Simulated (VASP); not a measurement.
Method: PBE GGA, VASP's PBE PAW potentials (set 64) (plane waves; VASP).

Input for VASP

POSCAR:
```
PtSe2
1
    3.7247450000     0.0000000000     0.0000000000
   -1.8623720000     3.2257240000     0.0000000000
    0.0000000000     0.0000000000     5.8317100000
Pt Se
1 2
Direct
  0.0000000000   0.0000000000   0.0000000000
  0.6666670000   0.3333330000   0.7746100000
  0.3333330000   0.6666670000   0.2253900000
```

INCAR:
```
! general
SYSTEM =PtSe2
PREC   =Accurate
ENCUT  =300   ! plane-wave cut-off (eV)
LREAL  =.FALSE.   ! projection in real space or not
LASPH  =.TRUE.

! electronic loop
EDIFF  =1E-6   ! SCF stop (eV)
NELM   =100
ALGO   =Normal
LMAXMIX=6

! smearing
ISMEAR =0
SIGMA  =0.01   ! width (eV)

! functional
GGA    =PE   ! PBE

! ions
ISIF   =2   ! forces and stress, cell fixed

! output
LWAVE  =.FALSE.
LCHARG =.FALSE.
```

KPOINTS:
```
Automatic mesh
0
Gamma
7 7 4
0 0 0
```

POTCAR, in this order: Pt Se (PBE.64 set). Program: vasp_std.

At this cut-off the stress carries a Pulay error, which pulls relaxed volumes low.

Question: Estimate the energy per atom (σ→0), pressure, largest force.

Answer: 
```yaml
energy per atom (σ→0): -4.764 eV/atom
pressure: 1.53 GPa
largest_force: 0.058 eV/Å
```

File OSZICAR:
```
...
DAV:   7    -0.143129184240E+02    0.18811E+00   -0.94288E-01   854   0.104E+01    0.365E+00
DAV:   8    -0.142966652148E+02    0.16253E-01   -0.69895E-02   952   0.186E+00    0.819E-01
DAV:   9    -0.142929391761E+02    0.37260E-02   -0.12079E-02   966   0.122E+00    0.189E-01
DAV:  10    -0.142932266730E+02   -0.28750E-03   -0.17521E-03  1029   0.297E-01    0.496E-02
DAV:  11    -0.142932421780E+02   -0.15505E-04   -0.54735E-05  1106   0.706E-02    0.270E-02
DAV:  12    -0.142932490797E+02   -0.69017E-05   -0.20574E-05   973   0.344E-02    0.320E-03
DAV:  13    -0.142932496754E+02   -0.59569E-06   -0.13585E-06   834   0.832E-03
   1 F= -.14293250E+02 E0= -.14293250E+02  d E =-.451459E-53
```

The structure is a computed database's layered PtSe2 entry with its cell rescaled, so the pressure is that of this cell and not of the equilibrium one. Its layers lie farther apart than in the real crystal, and plain PBE lacks the dispersion that binds them; how it stands against other phases isn't given here. The cell was not relaxed at this level. The run is one of a series of settings (AEXX removed, HFSCREEN removed, ISYM removed, LHFCALC removed, PRECFOCK removed against the base run), some of them coarse on purpose.
